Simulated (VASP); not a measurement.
# TlCuI2 (CuAu-ordered zincblende type (invented)) (P-4m2) in VASP: further runs

The runs below take TlCuI2 (CuAu-ordered zincblende type (invented)) through single point, with PBE.

Program: VASP 6.6.1. These are calculated values, not measurements. Logs are shortened: lines on timing, memory, paths and dates and some standing lists are left out, and cuts for length are marked.

## Step 1: The cell of the first run

Symmetry: P-4m2, No. 115, tetragonal system. The conventional cell has a = 4.581 Å, b = 4.581 Å, c = 6.478 Å, α = 90.00°, β = 90.00°, γ = 90.00°. Within 3.7 Å of Cu (site symmetry -4m2) lie 4 I at 2.81 Å. Tl (site symmetry -4m2) has 4 I at 2.81 Å within 3.7 Å. I (site symmetry 2mm) has 2 Cu at 2.81 Å and 2 Tl at 2.81 Å within 3.7 Å.

## Step 2: Single point, PBE

Input file INCAR:

```
SYSTEM = TlCuI2
  PREC = Accurate
  ENCUT = 520
  EDIFF = 1E-7
  ISMEAR = 0
  SIGMA = 0.1
  LREAL = .FALSE.
  LASPH = .TRUE.
  NELM = 100
  ALGO = Normal
  ISIF = 2
  LWAVE = .FALSE.
  LCHARG = .TRUE.
  GGA = PE
  LELF = .TRUE.
  LVHAR = .TRUE.
  NBANDS = 27
```

Input file KPOINTS:

```
regular mesh
0
G
  4 4 4
  0 0 0
```

Input file POSCAR:

```
TlCuI2
1.0
    4.5805500000      0.0000000000      0.0000000000
    0.0000000000      4.5805500000      0.0000000000
    0.0000000000      0.0000000000      6.4778700000
Cu Tl I
1 1 2
Direct
    0.0000000000      0.0000000000      0.0000000000
    0.5000000000      0.5000000000      0.5000000000
    0.0000000000      0.5000000000      0.2500000000
    0.5000000000      0.0000000000      0.7500000000
```

Potentials or basis: VASP PAW PBE potentials, release 64 (Cu, Tl_d, I).

Launch:

```
$ cat potpaw_PBE.64/Cu/POTCAR potpaw_PBE.64/Tl_d/POTCAR potpaw_PBE.64/I/POTCAR > POTCAR
$ mpirun -np 1 vasp_std > vasp.out
```

OUTCAR:

```text
SYSTEM = TlCuI2
   PREC = Accurate
   ENCUT = 520
   EDIFF = 1E-7
   ISMEAR = 0
   LREAL = .FALSE.
   LASPH = .TRUE.
   NELM = 100
   ISIF = 2
   GGA = PE

 ion  position               nearest neighbor table
   1  0.000  0.000  0.000-   3 2.81   4 2.81   3 2.81   4 2.81
   2  0.500  0.500  0.500-   3 2.81   4 2.81   4 2.81   3 2.81
   3  0.000  0.500  0.250-   1 2.81   2 2.81   1 2.81   2 2.81
   4  0.500  0.000  0.750-   1 2.81   2 2.81   2 2.81   1 2.81

  LATTYP: Found a simple tetragonal cell.
 ALAT       =     4.5805500000
 C/A-ratio  =     1.4142122671

  Lattice vectors:

 A1 = (   4.5805500000,   0.0000000000,   0.0000000000)
 A2 = (   0.0000000000,   4.5805500000,   0.0000000000)
 A3 = (   0.0000000000,   0.0000000000,   6.4778700000)

Analysis of symmetry for initial positions (statically):
=====================================================================
 Subroutine PRICEL returns:
 Original cell was already a primitive cell.

 Routine SETGRP: Setting up the symmetry group for a
 simple tetragonal supercell.

 Subroutine GETGRP returns: Found  8 space group operations
 (whereof  8 operations were pure point group operations)
 out of a pool of 16 trial point group operations.

The static configuration has the point symmetry D_2d.

Analysis of symmetry for dynamics (positions and initial velocities):
=====================================================================
 Subroutine PRICEL returns:
 Original cell was already a primitive cell.

 Routine SETGRP: Setting up the symmetry group for a
 simple tetragonal supercell.

 Subroutine GETGRP returns: Found  8 space group operations
 (whereof  8 operations were pure point group operations)
 out of a pool of 16 trial point group operations.

The dynamic configuration has the point symmetry D_2d.

 Subroutine INISYM returns: Found  8 space group operations
 (whereof  8 operations are pure point group operations),
 and found     1 'primitive' translations

----------------------------------------------------------------------------------------

                                     Primitive cell

  volume of cell :     135.9150

  direct lattice vectors                    reciprocal lattice vectors
     4.580550000  0.000000000  0.000000000     0.218314395  0.000000000  0.000000000
     0.000000000  4.580550000  0.000000000     0.000000000  0.218314395  0.000000000
     0.000000000  0.000000000  6.477870000     0.000000000  0.000000000  0.154371730

  length of vectors
     4.580550000  4.580550000  6.477870000     0.218314395  0.218314395  0.154371730

  position of ions in fractional coordinates (direct lattice)
     0.000000000  0.000000000  0.000000000
     0.500000000  0.500000000  0.500000000
     0.000000000  0.500000000  0.250000000
     0.500000000  0.000000000  0.750000000

  ion indices of the primitive-cell ions
   primitive index   ion index
                 1           1
                 2           2
                 3           3
                 4           4

----------------------------------------------------------------------------------------

 KPOINTS: regular mesh

Automatic generation of k-mesh.
 Grid dimensions read from file:
 generate k-points for:    4    4    4

 Generating k-lattice:

  Cartesian coordinates                     Fractional coordinates (reciprocal lattice)
     0.054578599  0.000000000  0.000000000     0.250000000  0.000000000  0.000000000
     0.000000000  0.054578599  0.000000000     0.000000000  0.250000000  0.000000000
     0.000000000  0.000000000  0.038592933     0.000000000  0.000000000  0.250000000

  Length of vectors
     0.054578599  0.054578599  0.038592933

  Shift w.r.t. Gamma in fractional coordinates (k-lattice)
     0.000000000  0.000000000  0.000000000

 Subroutine IBZKPT returns following result:
 ===========================================

 Found     18 irreducible k-points:

 Following reciprocal coordinates:
            Coordinates               Weight
  0.000000  0.000000  0.000000      1.000000
  0.250000  0.000000  0.000000      4.000000
  0.500000  0.000000  0.000000      2.000000
  0.250000  0.250000  0.000000      4.000000
  0.500000  0.250000  0.000000      4.000000
  0.500000  0.500000  0.000000      1.000000
[... 10 lines left out ...]
  0.500000  0.250000  0.500000      4.000000
  0.500000  0.500000  0.500000      1.000000
   k-points           NKPTS =     18   k-points in BZ     NKDIM =     18   number of bands    NBANDS=     27
   number of dos      NEDOS =    301   number of ions     NIONS =      4
   total plane-waves  NPLWV =  62208
   dimension x,y,z NGX =    36 NGY =   36 NGZ =   48
   dimension x,y,z NGXF=    72 NGYF=   72 NGZF=   96
   ions per type =               1   1   2
   NGX,Y,Z   is equivalent  to a cutoff of  13.07, 13.07, 12.32 a.u.
   NGXF,Y,Z  is equivalent  to a cutoff of  26.13, 26.13, 24.64 a.u.
 SYSTEM =  TlCuI2
   PREC   = accura    normal or accurate (medium, high low for compatibility)
   ISTART =      0    job   : 0-new  1-cont  2-samecut
   ICHARG =      2    charge: 1-file 2-atom 10-const
   ISPIN  =      1    spin polarized calculation?
   LNONCOLLINEAR =      F non collinear calculations
   LSORBIT =      F    spin-orbit coupling
   LASPH  =      T    aspherical Exc in radial PAW
   ENCUT  =  520.0 eV  38.22 Ry    6.18 a.u.   8.52  8.52 12.04*2*pi/ulx,y,z
   NELM   =    100;   NELMIN=  2; NELMDL= -5     # of ELM steps
   EDIFF  = 0.1E-06   stopping-criterion for ELM
   LREAL  =      F    real-space projection
   EDIFFG = 0.1E-05   stopping-criterion for IOM
   NSW    =      0    number of steps for IOM
   IBRION =     -1    ionic relax: 0-MD 1-quasi-New 2-CG
   NFREE  =      0    steps in history (QN), initial steepest desc. (CG)
   ISIF   =      2    stress and relaxation
   ISYM   =      2    0-nonsym 1-usesym 2-fastsym
   POTIM  = 0.5000    time-step for ionic-motion
   TEBEG  =    0.0;   TEEND  =   0.0 temperature during run
   PSTRESS=    0.0 pullay stress
   NELECT =      38.0000    total number of electrons
   NUPDOWN=      -1.0000    fix difference up-down
   EMIN   =  10.00;   EMAX   =-10.00  energy-range for DOS
   EFERMI =   0.00;   METHOD = LEGACY
   ISMEAR =     0;   SIGMA  =   0.10  broadening in eV -4-tet -1-fermi 0-gaus
   EFERMI_NEDOS =   21; number of points for ismear=-14 and -15
   IALGO  =     38    algorithm
   IMIX   =      4    mixing-type and parameters
     AMIX     =   0.40;   BMIX     =  1.00
     AMIX_MAG =   1.60;   BMIX_MAG =  1.00
  volume/ion in A,a.u.               =      33.98       229.30
  Fermi-wavevector in a.u.,A,eV,Ry     =   1.070484  2.022922 15.591407  1.145936
  Thomas-Fermi vector in A             =   2.206196
   LORBIT       =      0    0 simple, 1 ext, 2 COOP (PROOUT), +10 PAW based schemes
   GGA     = PE    functional components
   LHFCALC =     F    Hartree Fock is set to
   AEXX    =    0.0000 exact exchange contribution
   IVDW    =     0    specifies the selected vdW correction
   LEPSILON=     F    determine dielectric tensor
   LRPA    =     F    only Hartree local field effects (RPA)
 non-spin polarized calculation
 Gauss-broadening in eV      SIGMA  =   0.10
  energy-cutoff  :      520.00
  volume of cell :      135.92
 maximum number of plane-waves:      3700
 NGX is ok and might be reduce to    36
   NGX = 17   NGY = 17   NGZ = 25

 number of electron      37.9999992 magnetization

 Free energy of the ion-electron system (eV)
  ---------------------------------------------------
  ext. energy  EPLUGINS =         0.00000000
  ---------------------------------------------------
  free energy    TOTEN  =        -7.88919354 eV

  energy without entropy =       -7.88793280  energy(sigma->0) =       -7.88856317

 E-fermi :   5.1951     XC(G=0):  -8.4097

 val. band max:        5.1283740715   @ k =   0.5000   0.5000   0.5000
 cond. band min:       5.2915083925   @ k =   0.5000   0.0000   0.5000
 fundamental gap:      0.1631343209
 Fermi energy:         5.1950907143

 k-point     1 :       0.0000    0.0000    0.0000
  band No.  band energies     occupation
      1      -9.8355      2.00000
      2      -9.4446      2.00000
      3      -7.0258      2.00000
      4      -7.0258      2.00000
      5      -6.8568      2.00000
      6      -6.8356      2.00000
[... 19 lines left out ...]
     26      11.2371      0.00000
     27      11.8496      0.00000

 k-point     2 :       0.2500    0.0000    0.0000
  band No.  band energies     occupation
      1      -9.7259      2.00000
      2      -9.4506      2.00000
      3      -7.0223      2.00000
      4      -6.9647      2.00000
      5      -6.8503      2.00000
      6      -6.8379      2.00000
[... 19 lines left out ...]
     26      10.5434      0.00000
     27      10.6163      0.00000

 k-point     3 :       0.5000    0.0000    0.0000
  band No.  band energies     occupation
      1      -9.5452      2.00000
      2      -9.5261      2.00000
      3      -7.0187      2.00000
      4      -6.8885      2.00000
      5      -6.8650      2.00000
      6      -6.7806      2.00000
[... 19 lines left out ...]
     26       9.6048      0.00000
     27      11.3622      0.00000

 k-point     4 :       0.2500    0.2500    0.0000
  band No.  band energies     occupation
      1      -9.6330      2.00000
      2      -9.4401      2.00000
      3      -7.0194      2.00000
      4      -6.8809      2.00000
      5      -6.8621      2.00000
      6      -6.8163      2.00000
[... 19 lines left out ...]
     26       9.7599      0.00000
     27      10.1635      0.00000
[... 336 lines left out ...]
      4      -6.8709      2.00000
      5      -6.8501      2.00000
      6      -6.8148      2.00000
[... 19 lines left out ...]
     26       9.2550      0.00000
     27      11.4084      0.00000

 k-point    17 :       0.5000    0.2500    0.5000
  band No.  band energies     occupation
      1      -9.4862      2.00000
      2      -9.4818      2.00000
      3      -7.0038      2.00000
      4      -6.8843      2.00000
      5      -6.8234      2.00000
      6      -6.7011      2.00000
[... 19 lines left out ...]
     26      10.3752      0.00000
     27      11.2584      0.00000

 k-point    18 :       0.5000    0.5000    0.5000
  band No.  band energies     occupation
      1      -9.4352      2.00000
      2      -9.4352      2.00000
      3      -6.9712      2.00000
      4      -6.9029      2.00000
      5      -6.8071      2.00000
      6      -6.5611      2.00000
[... 19 lines left out ...]
     26       9.6744      0.00000
     27      11.7787      0.00000

------------------------ aborting loop because EDIFF is reached ----------------------------------------

  FORCE on cell =-STRESS in cart. coord.  units (eV):
  Direction    XX          YY          ZZ          XY          YZ          ZX
  --------------------------------------------------------------------------------------
  -------------------------------------------------------------------------------------
  Total        8.2445312      8.2445312      8.2237955      0.0000000      0.0000000      0.0000000
  in kB       97.1871986     97.1871986     96.9427643      0.0000000      0.0000000      0.0000000
  external PRESSURE =      97.1057205 kB  Pullay stress =       0.0000000 kB

 VOLUME and BASIS-vectors are now :
 -----------------------------------------------------------------------------
  energy-cutoff  :      520.00
  volume of cell :      135.92
      direct lattice vectors                 reciprocal lattice vectors
     4.580550000  0.000000000  0.000000000     0.218314395  0.000000000  0.000000000
     0.000000000  4.580550000  0.000000000     0.000000000  0.218314395  0.000000000
     0.000000000  0.000000000  6.477870000     0.000000000  0.000000000  0.154371730

 POSITION                                       TOTAL-FORCE (eV/Angst)
 -----------------------------------------------------------------------------------
      0.00000      0.00000      0.00000         0.000000      0.000000      0.000000
      2.29027      2.29027      3.23894         0.000000      0.000000      0.000000
      0.00000      2.29027      1.61947         0.000000      0.000000     -3.488777
      2.29027      0.00000      4.85840        -0.000000      0.000000      3.488777
 -----------------------------------------------------------------------------------
    total drift:                                0.000000      0.000000      0.000000

  FREE ENERGIE OF THE ION-ELECTRON SYSTEM (eV)
  ---------------------------------------------------
  free  energy   TOTEN  =        -7.8891935425 eV

  energy  without entropy=       -7.8879328008  energy(sigma->0) =       -7.88856317
```

Run time: 42 s. Hardware: 1 thread of AMD EPYC 9R45 (Zen 5), shared host; peak memory 0.25 GiB.

Results:

| Property | Result |
| --- | --- |
| Free energy | -7.8892 eV |
| Pressure | 9.7 GPa |
| Largest force | 3.489 eV/Å |
| Band gap on the k mesh | 0.16 eV, indirect (least direct gap 1.45 eV) |

Forces on the atoms (eV/Å):
```
Cu   0.000  0.000  0.000
Tl   0.000  0.000  0.000
I    0.000  0.000 -3.489
I    0.000  0.000  3.489
```

Caveat: spin-orbit coupling is left out, which moves the levels of the heavy elements; forces of over 1 eV/Å act on the atoms, so gaps and moduli don't describe the material at rest.

## Step 3: Single point, PBE

This run uses another cell than the first one, of 40.68 Å³/atom, 1.197 times its volume.

Input file INCAR:

```
SYSTEM = TlCuI2
  PREC = Accurate
  ENCUT = 520
  EDIFF = 1E-6
  ISMEAR = 0
  SIGMA = 0.1
  LREAL = .False.
  LASPH = .True.
  NELM = 80
  ALGO = Normal
  ISIF = 2
  LWAVE = .False.
  LCHARG = .False.
  GGA = PE
  NBANDS = 27
```

Input file KPOINTS:

```
regular mesh
0
Gamma
  4 4 4
  0 0 0
```

Input file POSCAR:

```
TlCuI2
1.0
    4.5415072042      0.0000000000      0.0000000000
    0.0000000000      4.5415072042      0.0000000000
    0.0000000000      0.0000000000      7.8884923333
Cu Tl I
1 1 2
Direct
    0.0000000000      0.0000000000      0.0000000000
    0.5000000000      0.5000000000      0.5000000000
    0.0000000000      0.5000000000      0.1778280470
    0.5000000000      0.0000000000      0.8221719530
```

Potentials or basis: VASP PAW PBE potentials, release 64 (Cu, Tl_d, I).

Launch:

```
$ cat potpaw_PBE.64/Cu/POTCAR potpaw_PBE.64/Tl_d/POTCAR potpaw_PBE.64/I/POTCAR > POTCAR
$ mpirun -np 1 vasp_std > vasp.out
```

Run time: 46 s. Hardware: 1 thread of AMD EPYC 9R45 (Zen 5), shared host; peak memory 0.27 GiB.

The run converged. Its results:

```
Free energy            : -10.3168 eV
Pressure               : 0.0 GPa
Largest force          : 0.024 eV/Å
Band gap on the k mesh : 0.96 eV, indirect (least direct gap 1.52 eV)
```

Forces on the atoms (eV/Å):
```
Cu   0.000  0.000  0.000
Tl   0.000  0.000  0.000
I    0.000  0.000 -0.024
I    0.000  0.000  0.024
```

Stress tensor (GPa, compression positive):
```
 0.00  0.00  0.00
 0.00  0.00  0.00
 0.00  0.00 -0.12
```

Levels at points of the mesh, in eV from the valence-band top:
```tsv
k point	band 16	band 17	band 18	band 19	band 20	band 21	band 22	band 23
(0.00, 0.00, 0.00)	-1.22	-0.53	-0.28	-0.28	2.53	2.84	3.33	3.33
(0.50, 0.00, 0.00)	-0.91	-0.91	-0.71	-0.56	1.87	2.88	2.95	3.93
(0.50, 0.50, 0.00)	-1.34	-1.34	-1.06	-0.77	1.46	1.46	3.36	4.26
(0.00, 0.00, 0.50)	-1.30	-0.38	-0.38	0.00	1.78	3.18	3.41	3.68
(0.50, 0.00, 0.50)	-1.08	-0.92	-0.62	-0.56	0.96	3.44	3.67	3.82
(0.50, 0.50, 0.50)	-1.36	-1.29	-1.09	-1.08	1.97	1.97	3.46	4.17
```

Caveat: spin-orbit coupling is left out, which moves the levels of the heavy elements. PBE gaps usually lie below the measured ones, often by a third to a half.

[end of part 1 of 2]
